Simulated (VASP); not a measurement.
A run of VASP 6.6.1 is set up as follows.

The input INCAR:

```
SYSTEM = MgCl2
PREC = Accurate
ENCUT = 520
EDIFF = 1E-7
ISMEAR = 0
SIGMA = 0.02
LREAL = .FALSE.
LASPH = .TRUE.
NELM = 100
ALGO = Fast
ISIF = 2
LWAVE = .FALSE.
LCHARG = .FALSE.
LDIPOL = .TRUE.
IDIPOL = 3
DIPOL = 0.5 0.5 0.500
GGA = PE
IVDW = 12
IBRION = 2
NSW = 60
EDIFFG = -0.01
```

Contents of KPOINTS:

```
regular mesh
0
G
  9 9 1
  0 0 0
```

File POSCAR:

```
MgCl2
1.0
    3.3750572484      0.0000000000      0.0000000000
   -1.6875286242      2.9228853163      0.0000000000
    0.0000000000      0.0000000000     32.0000000000
Mg Cl
1 2
Direct
    0.0000000000      0.0000000000      0.5000000000
    0.3333333333      0.6666666667      0.5481238116
    0.3333333333      0.6666666667      0.4518761884
```

Potentials or basis: VASP PAW PBE potentials, release 64 (Mg, Cl).

Run with:

```bash
$ cat potpaw_PBE.64/Mg/POTCAR potpaw_PBE.64/Cl/POTCAR > POTCAR
$ mpirun -np 1 vasp_std > vasp.out
```

Problem. Predict the band gap on the k mesh.

Solution. 5.09 eV, direct.

Problem. What does it give for the dispersion energy per atom?

Solution. -0.189 eV.

Problem. Predict the energy gained by relaxing.

Solution. 1.2 meV/atom.

Final structure:
```cif
data_structure
_symmetry_space_group_name_H-M 'P 1'
_symmetry_Int_Tables_number 1
_cell_length_a 3.3751
_cell_length_b 3.3751
_cell_length_c 32.0000
_cell_angle_alpha 90.000
_cell_angle_beta 90.000
_cell_angle_gamma 120.000
_cell_volume 315.68
loop_
_atom_site_label
_atom_site_type_symbol
_atom_site_fract_x
_atom_site_fract_y
_atom_site_fract_z
_atom_site_occupancy
Mg1 Mg 0.00000 0.00000 0.50000 1
Cl1 Cl 0.33333 0.66667 0.54870 1
Cl2 Cl 0.33333 0.66667 0.45130 1
```

Time and hardware: the PBE+D3(BJ) relaxation behind this (3 atoms in its input) needed 2.2 min of wall time on one MPI rank of AMD EPYC 9R45 (Zen 5). The host was shared with other jobs.
